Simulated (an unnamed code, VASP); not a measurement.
# SiC (SiC (10-10), 3 units): VASP beside the unnamed code, part 2 of 2

Wanted: the spread between two codes on one cell, functional and k mesh. The cell is taken from a series of runs on this material, whose earlier steps may have relaxed, scaled, displaced or heated it; both programs get it as it stands.

VASP 6.6.1 and the unnamed code.

So far: The structure; VASP: single point, r2SCAN.

### Step 3. The unnamed code: single point, r2SCAN

Level of this step: the unnamed code beside VASP: Kohn-Sham DFT, plane waves, r2SCAN (unnamed code).

The unnamed code runs on its default PAW (the set named soft_2) files.

The same cell, functional and mesh now go to the unnamed code, which takes its cutoff from its data sets.

File input.yaml:

```yaml
crystal:
  lattice:
    - [3.08, 0.0, 0.0]
    - [0.0, 5.05, 0.0]
    - [0.0, 0.0, 24.2238359019]
  atoms:
    - { symbol: Si, position: [0.0, 0.0234713965, 0.3821627753] }
    - { symbol: C, position: [0.0, 0.3640844962, 0.3758023698] }
    - { symbol: Si, position: [0.5, 0.4917990316, 0.4052077129] }
    - { symbol: C, position: [0.5, 0.8653647338, 0.4065570826] }
    - { symbol: Si, position: [0.5, 0.0029673148, 0.4828700241] }
    - { symbol: C, position: [0.5, 0.3773129962, 0.4822164768] }
    - { symbol: Si, position: [0.0, 0.5029673245, 0.5171299658] }
    - { symbol: C, position: [0.0, 0.8773130076, 0.51778353] }
    - { symbol: Si, position: [0.0, -0.0082009717, 0.5947922849] }
    - { symbol: C, position: [0.0, 0.3653647357, 0.5934429277] }
    - { symbol: Si, position: [0.5, 0.5234714263, 0.6178372162] }
    - { symbol: C, position: [0.5, 0.8640845085, 0.6241976339] }
kpoints:
  mp_grid: { grid: [8, 6, 1] }
hamiltonian:
  xc: r2scan
scf:
  occupations: { method: fixed }
  convergence: { dr2_threshold: 1.0e-09 }
efield:
  axis: 3
  dipole_correction: true
  ramp_position: 0.97
  ramp_width: 0.06
output:
  eigenvalues: true
  write_potential: true
  write_density: true
  volumetric_format: npy
```

Run with:

```console
> dft run input.yaml --threads 8 --pin off --max-ram 12288MiB --backend cpu --events-out ev --progress --plain --runs-dir out
```

Numbers of over 12 decimals in the logs are rounded to 6 here.

What it wrote:

```text
Engine: dft, aarch64-unknown-linux-gnu
Pseudopotentials: kind: paw
Pseudopotential: Si, paw, valence charge 4, recommended cutoff 500 eV (meta_gga), Si.paw
Pseudopotential: C, paw, valence charge 4, recommended cutoff 500 eV (meta_gga), C.paw
Functional definition: r2SCAN
  parameter k0 = 0.174
  parameter k1 = 0.065
  parameter a1 = 4.9479
  exchange = r2scan_x(k0 = k0, k1 = k1, a1 = a1)
  correlation = r2scan_c
Crystal: 12 atoms, lattice volume = 376.778 Å³
Basis set: ecut = 500 eV, 9633 PW (Γ), exchange–correlation on 96×160×720 points (64 copies of the dense FFT grid, shifted against one another)
Bands: 36, of which v1, the nominal top of the filled ones, is band 24 counted from 1 (23 counted from 0)
Symmetry: 2 space group operations
k-points: 20 of 48 (time reversal used)
Non-local potential: Si, projectors of the file, l = 0: 2, l = 1: 2, l = 2: 2
Non-local potential: C, projectors of the file, l = 0: 2, l = 1: 2, l = 2: 1
PAW form: soft (Blöchl's): semilocal exchange-correlation on the pseudo side does not see the compensation charge
PAW frozen core: Si, regenerated for the run's functional (the file was generated under x = pbe(κ = 0.804, μ = 0.219515), c = pbe(β = 0.066725))
PAW frozen core: C, regenerated for the run's functional (the file was generated under x = pbe(κ = 0.804, μ = 0.219515), c = pbe(β = 0.066725))
PAW one-centre angular grid: Si, 302 points (default); XC on 160 Gauss nodes
PAW one-centre angular grid: C, 302 points (default); XC on 239 of its mesh's 2573 points in the sphere
Initial density: superposition of atomic densities (neutral atoms: chi_scale 0, normalization atom), corrected by the library's trained network
Initial wavefunctions: pseudopotential atomic-orbital guess
Functional: x = r2scan, c = r2scan; τ floored in thin density (d = 2e-4 eV/Å³)
SCF iter   1: F=—  HF=-5342.716596 eV  |F-HF|=—  |Δ(HF+E_count)|=         —  Δρ=4.45e-3  dr2=8.56e-2  dr2_τ=1.15e0  ethr=1.77e-3  p=-0.000 e·Å  D=-5.17e-8 V/Å  ΔV_dip=0.00 eV  dr2_dipole=1.06e-7  V_vac-E_F(+/−)=5.34/5.34 eV  ⟨swp⟩=5.2  Hψ=3542  notcnv=0  defer=198
efield: sawtooth ramp at fractional position 0.9700 (set: `efield.ramp_position`, or a place that a band, a saddle search or an elastic batch's reference lends), width 0.0600; the density the first Hamiltonian is built on has a dipole p = -0.000 e·Å; the dipole correction subtracts the counter field D = -5.17e-8 V/Å, which shifts the + side's vacuum level by +0.00 eV against the − side's; the planar-averaged density in the ramp window peaks in size at 5.7e-6 e/Å³
preconditioner: auto → Resta (q_TF=auto, 1.935 Å⁻¹)  ε∞=2.3  [insulator: Δε(μ)=1.704 eV  Ē_g=11.775 eV  n_scr=36 (ndim 8)  ℏωp=13.3 eV  f_vac=0.599  ε∞_Penn≈2.3  vacuum switching on, ρ_ref=1.0e-2 e/Å³]
SCF iter   2: F=—  HF=-5342.968852 eV  |F-HF|=—  |Δ(HF+E_count)|=   2.52e-1  Δρ=3.17e-3  dr2=2.40e-2  dr2_τ=1.33e-3  ethr=1.78e-4  p=-0.000 e·Å  D=-7.04e-5 V/Å  ΔV_dip=0.00 eV  dr2_dipole=3.67e-7  V_vac-E_F(+/−)=5.44/5.44 eV  ⟨swp⟩=3.0  Hψ=1440  notcnv=0  defer=200  κ⁻¹=1.0e0(r=1)
SCF iter   3: F=—  HF=-5342.969077 eV  |F-HF|=—  |Δ(HF+E_count)|=   2.25e-4  Δρ=1.65e-3  dr2=6.39e-3  dr2_τ=2.61e-4  ethr=5.00e-5  p=0.000 e·Å  D=5.60e-5 V/Å  ΔV_dip=-0.00 eV  dr2_dipole=1.72e-7  V_vac-E_F(+/−)=5.48/5.48 eV  ⟨swp⟩=2.9  Hψ=1066  notcnv=0  defer=200  κ⁻¹=9.9e-3(r=2)
SCF iter   4: F=—  HF=-5342.969752 eV  |F-HF|=—  |Δ(HF+E_count)|=   6.76e-4  Δρ=7.49e-4  dr2=1.27e-3  dr2_τ=6.31e-5  ethr=1.33e-5  p=-0.000 e·Å  D=-5.81e-5 V/Å  ΔV_dip=0.00 eV  dr2_dipole=2.11e-7  V_vac-E_F(+/−)=5.52/5.52 eV  ⟨swp⟩=3.0  Hψ=998  notcnv=0  defer=200  κ⁻¹=2.6e-3(r=3)
SCF iter   5: F=—  HF=-5342.970055 eV  |F-HF|=—  |Δ(HF+E_count)|=   3.03e-4  Δρ=1.04e-4  dr2=3.12e-5  dr2_τ=9.10e-7  ethr=2.65e-6  p=0.000 e·Å  D=4.05e-5 V/Å  ΔV_dip=-0.00 eV  dr2_dipole=9.65e-8  V_vac-E_F(+/−)=5.54/5.54 eV  ⟨swp⟩=2.7  Hψ=1069  notcnv=0  defer=200  κ⁻¹=4.5e-5(r=4)
SCF iter   6: F=—  HF=-5342.970084 eV  |F-HF|=—  |Δ(HF+E_count)|=   2.94e-5  Δρ=3.46e-5  dr2=4.90e-6  dr2_τ=7.48e-8  ethr=6.51e-8  p=-0.000 e·Å  D=-6.07e-5 V/Å  ΔV_dip=0.00 eV  dr2_dipole=2.17e-7  V_vac-E_F(+/−)=5.54/5.54 eV  ⟨swp⟩=2.2  Hψ=1176  notcnv=0  defer=200  κ⁻¹=6.3e-6(r=5)
SCF iter   7: F=—  HF=-5342.970092 eV  |F-HF|=—  |Δ(HF+E_count)|=   7.56e-6  Δρ=1.69e-5  dr2=1.31e-6  dr2_τ=4.77e-8  ethr=1.02e-8  p=0.000 e·Å  D=4.40e-5 V/Å  ΔV_dip=-0.00 eV  dr2_dipole=1.18e-7  V_vac-E_F(+/−)=5.54/5.54 eV  ⟨swp⟩=2.5  Hψ=1112  notcnv=0  defer=172  κ⁻¹=2.2e-6(r=6)
SCF iter   8: F=—  HF=-5342.970073 eV  |F-HF|=—  |Δ(HF+E_count)|=   1.90e-5  Δρ=5.44e-6  dr2=1.54e-7  dr2_τ=8.21e-9  ethr=2.73e-9  p=-0.000 e·Å  D=-1.34e-5 V/Å  ΔV_dip=0.00 eV  dr2_dipole=1.07e-8  V_vac-E_F(+/−)=5.54/5.54 eV  ⟨swp⟩=2.7  Hψ=1336  notcnv=0  defer=149  κ⁻¹=3.7e-7(r=7)
SCF iter   9: F=—  HF=-5342.970073 eV  |F-HF|=—  |Δ(HF+E_count)|=   1.80e-7  Δρ=2.53e-6  dr2=2.68e-8  dr2_τ=8.48e-10  ethr=3.21e-10  p=0.000 e·Å  D=1.77e-6 V/Å  ΔV_dip=-0.00 eV  dr2_dipole=1.94e-10  V_vac-E_F(+/−)=5.55/5.55 eV  ⟨swp⟩=2.6  Hψ=1202  notcnv=0  defer=148  κ⁻¹=3.5e-8(r=8)
SCF iter  10: F=—  HF=-5342.970073 eV  |F-HF|=—  |Δ(HF+E_count)|=   4.67e-8  Δρ=8.05e-7  dr2=2.79e-9  dr2_τ=5.89e-11  ethr=5.58e-11  p=-0.000 e·Å  D=-9.23e-8 V/Å  ΔV_dip=0.00 eV  dr2_dipole=3.33e-14  V_vac-E_F(+/−)=5.55/5.55 eV  ⟨swp⟩=2.4  Hψ=1035  notcnv=0  defer=149  κ⁻¹=5.6e-7(r=8)
iter 11 met the thresholds in force, and the SCF goes on: an eigenvalue changes by 2.14 meV, over its tolerance of 1.04 meV (output.eigenvalues, Limitations)
SCF iter  11: F=-5342.970073 eV  HF=-5342.970073 eV  |F-HF|=6.93e-10  |Δ(HF+E_count)|=   5.82e-9  Δρ=3.25e-7  dr2=3.94e-10  dr2_τ=9.84e-12  ethr=2.08e-12  p=-0.000 e·Å  D=-1.48e-7 V/Å  ΔV_dip=0.00 eV  dr2_dipole=4.70e-14  V_vac-E_F(+/−)=5.55/5.55 eV  ⟨swp⟩=20.4  Hψ=5028  notcnv=0  κ⁻¹=1.6e-7(r=8)
SCF iter  12: F=-5342.970073 eV  HF=-5342.970073 eV  |F-HF|=3.64e-11  |Δ(HF+E_count)|=  7.28e-10  Δρ=9.39e-8  dr2=2.98e-11  dr2_τ=1.17e-12  ethr=1.00e-12  p=-0.000 e·Å  D=-1.23e-7 V/Å  ΔV_dip=0.00 eV  dr2_dipole=3.27e-15  V_vac-E_F(+/−)=5.55/5.55 eV  ⟨swp⟩=3.5  Hψ=2279  notcnv=0
SCF 1 converged in 12 iterations: F = -5342.970073 eV  dr2 = 2.98e-11
  greatest PAW one-centre occupation: 0.672 electrons in one spin orbital (limit 2), on the C atom at site 1 (counted from 0), in its partial waves of l = 0
WARN: The output density's exchange-correlation potential varies sharply where the density is thin. Do not read a vacuum level from v_tot or v_xc, or from such a field of the output density. On a cell that repeats whose density bears no net charge and no dipole along the vacuum's axis use v_es (v_loc + v_h of the components); under efield.dipole_correction with no amplitude use v_es + v_field, which holds any externa [...]
SCF converged after 12 iterations
Stability not checked: this state was not tested for a lower state beside it, because the mixer in use, unlike msr1, does not test its closes by its own steps (another_mixer; see scf.mixing.algorithm and scf.lower_state_search)
an eigenvalue changed by more than its tolerance at an iteration that met the thresholds in force, so the SCF went on 1 time: the last check found none over its tolerance
Free energy (F): -5342.970073 eV
Harris-Foulkes:  -5342.970073 eV  (|F-HF|=3.64e-11)
Internal energy: -5342.970073 eV  (E = F + TS)
E sigma→0 (E₀):  -5342.970073 eV
Fermi energy:    -0.534008 eV
Dipole field:    D = -0.000000 V/Å  (p = -0.000000 e·Å, saw-weighted, corrected)
Work function:   Φ+ = 5.5455 eV   Φ− = 5.5455 eV
Levels:          The Fermi level and band energies are counted from a zero that moves with the ramp; work functions are not
--- Per-component energies (eV) ---
  E_band       = -329.369179
  E_kinetic    = 810.026437
  E_local      = -25949.851609  (includes V_loc(G=0)·N_el)
  E_nonlocal   = 305.342235
  E_hartree    = 12616.452076
  E_xc         = -604.412896
  E_vxc        = -707.492470  (∫ρ·V_xc dr)
  E_paw        = -3721.512156  (= ΣΔE_a)
  E_vpaw       = -54.413182  (= ΣTr[D̂ρ^β])
  E_aug_tail   = 0.000051  (compensation charges beyond the density's cutoff)
  E_vtau       = 34.114713  (kinetic-family band-sum trace: ∫τ·v_τ [+ j·A + Jᵃ·Aᵃ] dr)
  E_efield     = 0.000000  (sawtooth field / dipole correction)
  E_vefield    = 0.000000  (∫n·V_field dr)
  E_ewald      = 11201.593029
  E_core_change = -0.607240  (= ΣΔE_core)
  E_smearing   = -0.000000  (= −TS)
  E_closure    = 0.000000  (closes the sum)
  Σ components = -5342.970073   (vs F -5342.970073, Δ=0.00e0)
--- Band table (eV; the first three rows and the last of 20) ---
  k-point 0: bands = [... 20 lower, -1.3775, -1.2965, -0.9997, -0.5560, 2.1536, 2.4085, 2.9104, 3.5469, ... 8 higher]
  k-point 1: bands = [... 20 lower, -1.8104, -1.4117, -1.1403, -0.6888, 2.1225, 2.4296, 2.8338, 3.3138, ... 8 higher]
  k-point 2: bands = [... 20 lower, -2.0794, -1.4903, -1.4670, -0.8829, 1.9862, 2.2227, 3.0691, 3.2294, ... 8 higher]
  k-point 19: bands = [... 20 lower, -2.8596, -2.8596, -1.0336, -1.0336, 1.1214, 1.1214, 3.5332, 3.5332, ... 8 higher]
```

The job ended after 11 s (8 threads of Arm Neoverse V2, shared host; peak memory 1.7 GiB).

The column dr2 measures how far the density is from self-consistency, as an energy; F and HF (Harris–Foulkes) agree once it is small.

### Step 4. Comparison

Known differences besides the potentials themselves: VASP keeps PBE cores, the unnamed code makes them for the functional; fixed occupations in the unnamed code, narrow Gaussian smearing in VASP; the cutoff is 500 eV in the unnamed code and 580 eV in VASP. Total energies have different zeros and are not compared.

Both answers:

```tsv
quantity	unnamed code	VASP	difference
gap on the k mesh (eV)	1.655	1.640	+0.015
```

A gap on the mesh is an upper bound, since the band edges may lie between its points. VASP's last cycles still show a density residual of 5e-03, so its state may not be settled.

### Step 5. What came out

```
difference in gap on the k mesh (single point, r2SCAN) : 0.015 eV
```

In words: The difference in gap on the k mesh is 0.015 eV (single point, r2SCAN), within the 0.08 eV picked in this series as the mark of a large difference. How closely two codes agree says nothing of how well the functional describes the real material.

[Lines on the potential files, build, host, timing and source positions are cut from VASP's logs without a mark.]

[Logs are printed without paths, hosts, clocks, repeated set-up lines and the standing remarks that a program may print on its own settings, such as how far it seeks lower states.]

[Hosts, paths, dates, database ids (printed as entryN), source tags and the programs' standing remarks are cut or masked in the printed files.]
